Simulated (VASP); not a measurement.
Level of theory: SCAN meta-GGA, VASP's PBE PAW potentials (set 64) (plane waves; VASP).

VASP ran on this input.

**INCAR**
```
! general
SYSTEM  = NiSi2
PREC    = Accurate
ENCUT   = 520
LREAL   = .FALSE.
LASPH   = .TRUE.

! electronic loop
EDIFF   = 1E-7
NELM    = 100
ALGO    = Normal
LMAXMIX = 4
LMIXTAU = .TRUE.

! smearing
ISMEAR  = 1
SIGMA   = 0.1

! functional
METAGGA = SCAN

! ions
ISIF    = 2

! output
LWAVE   = .FALSE.
LCHARG  = .FALSE.
```

### KPOINTS
```
Automatic
0
gamma
  10 10 10
0 0 0
```

POSCAR:
```
NiSi2
3.882550
  0.0000000000   0.7071068143   0.7071068143
  0.7071068143   0.0000000000   0.7071068143
  0.7071068143   0.7071068143   0.0000000000
Si Ni
2 1
Cart
  0.3535534072   0.3535534072   0.3535534072
  1.0606602215   1.0606602215   1.0606602215
  0.0000000000   0.0000000000   0.0000000000
```

POTCAR, in this order: Si Ni (PBE.64 set). Program: vasp_std.

### Question
What does the run give for the energy per atom (σ→0), pressure, band gap (on the k-mesh)?

### Answer

| Property | Value |
|---|---|
| energy per atom (σ→0) | -12.368 eV/atom |
| band gap (on the k-mesh) | none (metal, semimetal or under 0.01 eV) |
| pressure | -8.69 GPa |

OSZICAR:
```
...
DAV:  18    -0.371042211309E+02   -0.24535E-06   -0.15883E-07  1039   0.663E-03    0.252E-03
DAV:  19    -0.371042227099E+02   -0.15790E-05   -0.16173E-06  1315   0.231E-02    0.620E-04
DAV:  20    -0.371042226007E+02    0.10912E-06   -0.46324E-07  1292   0.118E-02    0.334E-04
DAV:  21    -0.371042227221E+02   -0.12138E-06   -0.49384E-09   786   0.115E-03    0.300E-04
DAV:  22    -0.371042233747E+02   -0.65259E-06   -0.95967E-09   711   0.201E-03    0.236E-04
DAV:  23    -0.371042236347E+02   -0.26001E-06   -0.51656E-09   681   0.152E-03    0.542E-05
DAV:  24    -0.371042236705E+02   -0.35832E-07   -0.25507E-09   686   0.849E-04
   1 F= -.37104224E+02 E0= -.37104078E+02  d E =-.436999E-03
```

The compound is NiSi2 in the fluorite structure. This cell is one point of a volume scan, at 1.06 of the reference volume. The run is not spin-polarised, so no magnetic state was tried.
